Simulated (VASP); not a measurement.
**Germanium: zone-centre modes, functional by functional**

How much do the zone-centre frequencies of Germanium depend on the functional? The starting structure is a measured crystal structure from the Crystallography Open Database.

Calculated with VASP 6.6.1; Kohn-Sham DFT with plane waves and PAW; LDA, PBEsol, PBE, PBEsol + D3(BJ), r2SCAN and r2SCAN + rVV10.

### Step 1. The starting structure

It takes space group Fd-3m (No. 227, cubic). Conventional cell: a = 5.658 Å, b = 5.658 Å, c = 5.658 Å, α = 90.00°, β = 90.00°, γ = 90.00°. Nearest to Ge lie 4 Ge at 2.45 Å.

As a file:

```cif
data_structure
_symmetry_space_group_name_H-M 'P 1'
_symmetry_Int_Tables_number 1
_cell_length_a 4.0007
_cell_length_b 4.0007
_cell_length_c 4.0007
_cell_angle_alpha 60.000
_cell_angle_beta 60.000
_cell_angle_gamma 60.000
_cell_volume 45.28
loop_
_atom_site_label
_atom_site_type_symbol
_atom_site_fract_x
_atom_site_fract_y
_atom_site_fract_z
_atom_site_occupancy
Ge1 Ge 0.75000 0.75000 0.75000 1
Ge2 Ge 0.50000 0.50000 0.50000 1
```

### Step 2. Modes with LDA

LDA, the lowest rung, knows the local density alone. The cell comes from a relaxation at this level, not shown (44.33 Å³).

File INCAR:

```
SYSTEM = Ge
PREC = Accurate
ENCUT = 450
EDIFF = 1E-08
NELM = 100
ISMEAR = 0
SIGMA = 0.05
LREAL = .FALSE.
ALGO = Normal
GGA = CA
NBANDS = 20
LORBIT = 11
LWAVE = .FALSE.
LCHARG = .FALSE.
KPAR = 4
IBRION = 8
ISIF = 2
```

File POSCAR:

```
Ge
1.0
    0.0000000000      2.8090797519      2.8090797519
    2.8090797519      0.0000000000      2.8090797519
    2.8090797519      2.8090797519      0.0000000000
Ge
2
Direct
    0.7500000000      0.7500000000      0.7500000000
    0.5000000000      0.5000000000      0.5000000000
```

File KPOINTS:

```
Automatic mesh
0
Gamma
10 10 10
0 0 0
```

PAW data sets: Ge_d (LDA family, release 64).

Launch:

```
mpirun -np 4 vasp_std
```

Output:

```text
[banner, memory and clock lines left out]
running    4 mpi-ranks, on    1 nodes
 distrk:  each k-point on    1 cores,    4 groups
 distr:  one band on    1 cores,    1 groups

 POSCAR found type information on POSCAR Ge
 POSCAR found :  1 types and       2 ions
 LDA part: xc-table for (Slater(with rela. corr.)+CA(PZ))
 , standard interpolation
 POSCAR, INCAR and KPOINTS ok, starting setup
 FFT: planning ... GRIDC
 FFT: planning ... GRID_SOFT
 FFT: planning ... GRID
 WAVECAR not read
 entering main loop
       N       E                     dE             d eps       ncg     rms          rms(c)
DAV:   1     0.175849742123E+03    0.17585E+03   -0.13929E+04  2016   0.349E+03
DAV:   2     0.138030404960E+02   -0.16205E+03   -0.15803E+03  1884   0.557E+02
DAV:   3    -0.983008044421E+01   -0.23633E+02   -0.23467E+02  2144   0.139E+02
DAV:   4    -0.105598225229E+02   -0.72974E+00   -0.72934E+00  2064   0.290E+01
DAV:   5    -0.105714681610E+02   -0.11646E-01   -0.11645E-01  2156   0.394E+00    0.338E+00
DAV:   6    -0.104485528037E+02    0.12292E+00   -0.39370E-02  2064   0.169E+00    0.193E+00
DAV:   7    -0.103870394231E+02    0.61513E-01   -0.79471E-02  1984   0.210E+00    0.141E-01
DAV:   8    -0.103877387220E+02   -0.69930E-03   -0.56804E-03  2072   0.851E-01    0.468E-02
DAV:   9    -0.103877779663E+02   -0.39244E-04   -0.88339E-05  2156   0.975E-02    0.133E-02
DAV:  10    -0.103877745025E+02    0.34637E-05   -0.93806E-06  2512   0.447E-02    0.424E-03
DAV:  11    -0.103877744129E+02    0.89606E-07   -0.97180E-07  2044   0.804E-03    0.178E-03
DAV:  12    -0.103877744158E+02   -0.28367E-08   -0.74355E-08  2512   0.386E-03
   1 F= -.10387774E+02 E0= -.10387736E+02  d E =-.768553E-04
 Linear response reoptimize wavefunctions to high precision
DAV:   1    -0.103877744151E+02    0.66211E-09   -0.38115E-09  1740   0.542E-04
DAV:   2    -0.103877744151E+02   -0.19099E-10   -0.18407E-10  1176   0.156E-04
 Linear response DOF=           1
 Linear response progress:
  Degree of freedom:   1/  1
       N       E                     dE             d eps       ncg     rms          rms(c)
RMM:   1    -0.188053231960E+00   -0.18805E+00    0.84947E+00  8316   0.445E+01
RMM:   2    -0.195565672521E+00   -0.75124E-02   -0.13645E-02 11110   0.111E+00    0.766E-02
RMM:   3    -0.195634261837E+00   -0.68589E-04   -0.93626E-04 11730   0.317E-01    0.440E-02
RMM:   4    -0.195591576602E+00    0.42685E-04   -0.44115E-05 12439   0.795E-02    0.463E-03
RMM:   5    -0.195599795530E+00   -0.82189E-05   -0.11674E-05 11996   0.184E-02    0.235E-03
RMM:   6    -0.195608861028E+00   -0.90655E-05   -0.39617E-07 12081   0.494E-03    0.304E-04
RMM:   7    -0.195608170314E+00    0.69071E-06   -0.62296E-07 12522   0.162E-03    0.185E-04
RMM:   8    -0.195607368877E+00    0.80144E-06    0.35627E-08 12611   0.610E-04    0.349E-05
RMM:   9    -0.195607273132E+00    0.95744E-07   -0.27288E-08 12723   0.289E-04    0.156E-05
RMM:  10    -0.195607400751E+00   -0.12762E-06   -0.61916E-08 12959   0.161E-04    0.501E-06
RMM:  11    -0.195607460654E+00   -0.59903E-07   -0.10535E-07 13162   0.113E-04    0.247E-06
RMM:  12    -0.195607369057E+00    0.91597E-07   -0.56477E-08 13130   0.910E-05    0.145E-06
RMM:  13    -0.195607419450E+00   -0.50393E-07   -0.35774E-08 12807   0.818E-05    0.234E-07
RMM:  14    -0.195607476104E+00   -0.56654E-07   -0.70690E-08 10786   0.768E-05    0.112E-07
RMM:  15    -0.195607498470E+00   -0.22367E-07   -0.52739E-08  9501   0.748E-05    0.952E-08
 first order change of Fermi-energy   0.12019E-03
 force on displaced ion       1 direction 1 : -11.234   0.000   0.000
 Linear response finished
```

It took 62 s on 4 MPI ranks of AMD EPYC 7R43, shared host; peak memory 1.2 GiB.

Lines that name or quote the potential files are left out of all logs, and their timing lines are given in words.

Parts of OUTCAR (step 2):

```text
ion  position               nearest neighbor table
   1  0.750  0.750  0.750-   2 2.43   2 2.43   2 2.43   2 2.43
   2  0.500  0.500  0.500-   1 2.43   1 2.43   1 2.43   1 2.43

  LATTYP: Found a face centered cubic cell.
 ALAT       =     5.6181595038

 Subroutine GETGRP returns: Found 48 space group operations
 (whereof 24 operations were pure point group operations)

The static configuration has the point symmetry T_d .
 The point group associated with its full space group is O_h .

 Found     47 irreducible k-points:

   k-points           NKPTS =     47   k-points in BZ     NKDIM =     47   number of bands    NBANDS=     20

   dimension x,y,z NGX =    28 NGY =   28 NGZ =   28
   dimension x,y,z NGXF=    56 NGYF=   56 NGZF=   56

   ENCUT  =  450.0 eV  33.07 Ry    5.75 a.u.   6.87  6.87  6.87*2*pi/ulx,y,z

   NELECT =      28.0000    total number of electrons

 k-points in reciprocal lattice and weights: Automatic mesh
   0.00000000  0.00000000  0.00000000       0.001
   0.10000000  0.00000000  0.00000000       0.008
   0.20000000  0.00000000  0.00000000       0.008
   0.30000000  0.00000000  0.00000000       0.008
   0.40000000  0.00000000  0.00000000       0.008
   0.50000000  0.00000000  0.00000000       0.004
   0.10000000  0.10000000  0.00000000       0.006
   0.20000000  0.10000000  0.00000000       0.024
   0.30000000  0.10000000  0.00000000       0.024
[...]
-0.30000000  0.40000000  0.20000000       0.024
  -0.30000000  0.50000000  0.20000000       0.012

 average (electrostatic) potential at core
       1 -75.2215       2 -75.2215

  Total       -0.0158194     -0.0158194     -0.0158194      0.0000000      0.0000000     -0.0000000
  in kB       -0.5717129     -0.5717129     -0.5717129      0.0000000      0.0000000     -0.0000000
  external PRESSURE =      -0.5717129 kB  Pullay stress =       0.0000000 kB

  energy-cutoff  :      450.00
  volume of cell :       44.33
      direct lattice vectors                 reciprocal lattice vectors
     0.000000000  2.809079752  2.809079752    -0.177994234  0.177994234  0.177994234
     2.809079752  0.000000000  2.809079752     0.177994234 -0.177994234  0.177994234
     2.809079752  2.809079752  0.000000000     0.177994234  0.177994234 -0.177994234

 POSITION                                       TOTAL-FORCE (eV/Angst)
 -----------------------------------------------------------------------------------
      4.21362      4.21362      4.21362        -0.000000     -0.000000     -0.000000
      2.80908      2.80908      2.80908         0.000000      0.000000      0.000000
 -----------------------------------------------------------------------------------
    total drift:                                0.000000      0.000000      0.000000

 Eigenvectors and eigenvalues of the dynamical matrix
 ----------------------------------------------------

   1 f  =    8.696191 THz    54.639783 2PiTHz  290.073724 cm-1    35.964542 meV
             X         Y         Z           dx          dy          dz
      4.213620  4.213620  4.213620     0.000000   -0.707107    0.000000
      2.809080  2.809080  2.809080     0.000000    0.707107    0.000000

   2 f  =    8.696191 THz    54.639783 2PiTHz  290.073724 cm-1    35.964542 meV
             X         Y         Z           dx          dy          dz
      4.213620  4.213620  4.213620    -0.707107    0.000000    0.000000
      2.809080  2.809080  2.809080     0.707107    0.000000    0.000000

   3 f  =    8.696191 THz    54.639783 2PiTHz  290.073724 cm-1    35.964542 meV
             X         Y         Z           dx          dy          dz
      4.213620  4.213620  4.213620     0.000000    0.000000   -0.707107
      2.809080  2.809080  2.809080     0.000000    0.000000    0.707107

   4 f  =    0.000000 THz     0.000000 2PiTHz    0.000000 cm-1     0.000000 meV
             X         Y         Z           dx          dy          dz
      4.213620  4.213620  4.213620     0.707107    0.000000    0.000000
      2.809080  2.809080  2.809080     0.707107    0.000000    0.000000

   5 f  =    0.000000 THz     0.000000 2PiTHz    0.000000 cm-1     0.000000 meV
             X         Y         Z           dx          dy          dz
      4.213620  4.213620  4.213620     0.000000    0.707107    0.000000
      2.809080  2.809080  2.809080     0.000000    0.707107    0.000000

   6 f  =    0.000000 THz     0.000000 2PiTHz    0.000000 cm-1     0.000000 meV
             X         Y         Z           dx          dy          dz
      4.213620  4.213620  4.213620     0.000000    0.000000    0.707107
      2.809080  2.809080  2.809080     0.000000    0.000000    0.707107

 ELASTIC MODULI CONTR FROM IONIC RELAXATION (kBar)
 Direction    XX          YY          ZZ          XY          YZ          ZX
 --------------------------------------------------------------------------------
 XX          -0.0000     -0.0000      0.0000     -0.0000      0.0000      0.0000
 YY          -0.0000     -0.0000     -0.0000     -0.0000     -0.0000      0.0000
 ZZ           0.0000     -0.0000     -0.0000      0.0000     -0.0000      0.0000
 XY          -0.0000     -0.0000      0.0000   -225.0614      0.0000      0.0000
 YZ           0.0000     -0.0000     -0.0000      0.0000   -225.0614      0.0000
 ZX           0.0000      0.0000      0.0000      0.0000      0.0000   -225.0614
 --------------------------------------------------------------------------------
```

Energies printed during the response cycles are not total energies of the cell.

LDA: the zone-centre mode is T2g 290.1 cm⁻¹.

### Step 3. Modes with LDA at the measured cell

A relaxation of the atoms in the fixed cell, not shown, had nothing to move.

INCAR is that of step 2.

File POSCAR:

```
Ge
1.0
    0.0000000000      2.8289100000      2.8289100000
    2.8289100000      0.0000000000      2.8289100000
    2.8289100000      2.8289100000      0.0000000000
Ge
2
Direct
    0.7500000000      0.7500000000      0.7500000000
    0.5000000000      0.5000000000      0.5000000000
```

KPOINTS is that of step 2.

Launch:

```
mpirun -np 4 vasp_std
```

Output:

```text
[... set-up lines as in an earlier step ...]
 entering main loop
       N       E                     dE             d eps       ncg     rms          rms(c)
DAV:   1     0.179713723758E+03    0.17971E+03   -0.13972E+04  2016   0.349E+03
DAV:   2     0.145551581540E+02   -0.16516E+03   -0.16054E+03  1888   0.566E+02
DAV:   3    -0.977420810416E+01   -0.24329E+02   -0.24158E+02  2148   0.141E+02
DAV:   4    -0.105467005041E+02   -0.77249E+00   -0.77203E+00  2104   0.296E+01
[...]
DAV:  10    -0.103851390272E+02    0.31836E-05   -0.89681E-06  2548   0.427E-02    0.409E-03
DAV:  11    -0.103851390046E+02    0.22577E-07   -0.88608E-07  2040   0.803E-03    0.173E-03
DAV:  12    -0.103851390069E+02   -0.22683E-08   -0.63595E-08  2252   0.315E-03
   1 F= -.10385139E+02 E0= -.10385082E+02  d E =-.113115E-03
 Linear response reoptimize wavefunctions to high precision
DAV:   1    -0.103851390063E+02    0.56025E-09   -0.38941E-09  1760   0.615E-04
DAV:   2    -0.103851390063E+02   -0.27285E-11   -0.33673E-10  1160   0.204E-04
 Linear response DOF=           1
 Linear response progress:
  Degree of freedom:   1/  1
       N       E                     dE             d eps       ncg     rms          rms(c)
RMM:   1    -0.188184364623E+00   -0.18818E+00    0.83797E+00  8351   0.442E+01
RMM:   2    -0.195647607253E+00   -0.74632E-02   -0.13276E-02 11106   0.108E+00    0.753E-02
RMM:   3    -0.195720615444E+00   -0.73008E-04   -0.91928E-04 11695   0.314E-01    0.432E-02
RMM:   4    -0.195683485285E+00    0.37130E-04   -0.40802E-05 12414   0.784E-02    0.440E-03
[...]
RMM:  10    -0.195697086626E+00   -0.15765E-06    0.25370E-09 12885   0.121E-04    0.506E-06
RMM:  11    -0.195697046607E+00    0.40019E-07   -0.39756E-08 13359   0.700E-05    0.206E-06
RMM:  12    -0.195697039714E+00    0.68934E-08    0.48704E-10 14697   0.481E-05    0.919E-07
 first order change of Fermi-energy   0.10773E-03
 force on displaced ion       1 direction 1 : -10.213  -0.000  -0.000
 Linear response finished
```

The job ended after 1.7 min (4 MPI ranks; peak memory 1.2 GiB).

From OUTCAR (step 3):

```text
  Total       -0.4208439     -0.4208439     -0.4208439      0.0000000      0.0000000     -0.0000000
  in kB      -14.8916969    -14.8916969    -14.8916969      0.0000000      0.0000000     -0.0000000
  external PRESSURE =     -14.8916969 kB  Pullay stress =       0.0000000 kB

 POSITION                                       TOTAL-FORCE (eV/Angst)
 -----------------------------------------------------------------------------------
      4.24336      4.24336      4.24336         0.000000      0.000000      0.000000
      2.82891      2.82891      2.82891        -0.000000      0.000000     -0.000000
 -----------------------------------------------------------------------------------
    total drift:                                0.000000      0.000000      0.000000

[... 1 part as in an earlier step ...]

[... 1 further part left out ...]
```

With LDA at the measured cell the mode is T2g 276.6 cm⁻¹, -13.5 cm⁻¹ from LDA.

### Step 4. Modes with PBEsol

PBEsol restores the gradient expansion of exchange and is tuned for the cells of solids. The cell comes from a relaxation at this level, not shown (45.45 Å³).

INCAR: that of step 3 with these lines changed.

```diff
@@ -9,3 +9,3 @@
 ALGO = Normal
-GGA = CA
+GGA = PS
 NBANDS = 20
```

File POSCAR:

```
Ge
1.0
    0.0000000000      2.8323877795      2.8323877795
    2.8323877795      0.0000000000      2.8323877795
    2.8323877795      2.8323877795      0.0000000000
Ge
2
Direct
    0.7500000000      0.7500000000      0.7500000000
    0.5000000000      0.5000000000      0.5000000000
```

KPOINTS is that of step 3.

The projector-augmented-wave data sets are Ge_d (PBE family, release 64).

Launch:

```
mpirun -np 4 vasp_std
```

Output:

```text
[banner, memory and clock lines left out]
running    4 mpi-ranks, on    1 nodes
[...]
|                                                                             |
|               ----> ADVICE to this user running VASP <----                  |
|                                                                             |
|     You enforced a specific xc type in the INCAR file but a different       |
|     [... a line on the potential file left out ...]
|     I HOPE YOU KNOW WHAT YOU ARE DOING!                                     |
|                                                                             |

 LDA part: xc-table for (Slater+PW92), standard interpolation
 POSCAR, INCAR and KPOINTS ok, starting setup
[...]
entering main loop
       N       E                     dE             d eps       ncg     rms          rms(c)
DAV:   1     0.177301291548E+03    0.17730E+03   -0.13918E+04  2052   0.355E+03
DAV:   2     0.143077965639E+02   -0.16299E+03   -0.15883E+03  1896   0.560E+02
[...]
DAV:  15    -0.987372249883E+01   -0.21819E-08   -0.46217E-10  1108   0.235E-04
   1 F= -.98737225E+01 E0= -.98736792E+01  d E =-.865823E-04
 Linear response reoptimize wavefunctions to high precision
DAV:   1    -0.987372250170E+01   -0.28749E-08   -0.10645E-10  1156   0.130E-04
DAV:   2    -0.987372250177E+01   -0.69122E-10   -0.27309E-11  1068   0.607E-05
 Linear response DOF=           1
 Linear response progress:
  Degree of freedom:   1/  1
       N       E                     dE             d eps       ncg     rms          rms(c)
RMM:   1    -0.186688882885E+00   -0.18669E+00    0.82733E+00  8320   0.444E+01
RMM:   2    -0.193871907101E+00   -0.71830E-02   -0.13040E-02 11090   0.108E+00    0.754E-02
RMM:   3    -0.193917886625E+00   -0.45980E-04   -0.90075E-04 11703   0.311E-01    0.438E-02
RMM:   4    -0.193853996315E+00    0.63890E-04   -0.48960E-05 12464   0.765E-02    0.441E-03
[...]
RMM:  12    -0.193865139764E+00   -0.19514E-07    0.20712E-08 12576   0.346E-05    0.144E-06
RMM:  13    -0.193865152522E+00   -0.12758E-07    0.65129E-09 11874   0.270E-05    0.284E-07
RMM:  14    -0.193865153048E+00   -0.52593E-09    0.40056E-09  9918   0.230E-05    0.101E-07
 first order change of Fermi-energy   0.35465E-03
 force on displaced ion       1 direction 1 : -10.375   0.000   0.000
 Linear response finished
```

It took 2 min on 4 MPI ranks; peak memory 1.3 GiB; 7.9 min of CPU time.

OUTCAR, selected parts (step 4):

```text
  Total       -0.0023053     -0.0023053     -0.0023053      0.0000000      0.0000000      0.0000000
  in kB       -0.0812752     -0.0812752     -0.0812752      0.0000000      0.0000000      0.0000000
  external PRESSURE =      -0.0812752 kB  Pullay stress =       0.0000000 kB

 POSITION                                       TOTAL-FORCE (eV/Angst)
 -----------------------------------------------------------------------------------
      4.24858      4.24858      4.24858         0.000000      0.000000      0.000000
      2.83239      2.83239      2.83239        -0.000000     -0.000000     -0.000000
 -----------------------------------------------------------------------------------
    total drift:                                0.000000      0.000000      0.000000

[... 1 part as in an earlier step ...]

[... 1 further part left out ...]
```

With PBEsol the mode is T2g 278.8 cm⁻¹, -11.3 cm⁻¹ from LDA.

(Continued in part 2 of 2.)

[Lines on the potential files, build, host, timing and source positions are cut from VASP's logs without a mark.]

[Logs are printed without paths, hosts, clocks, repeated set-up lines and the standing remarks that a program may print on its own settings, such as how far it seeks lower states.]

[Hosts, paths, dates, database ids (printed as entryN), source tags and the programs' standing remarks are cut or masked in the printed files.]
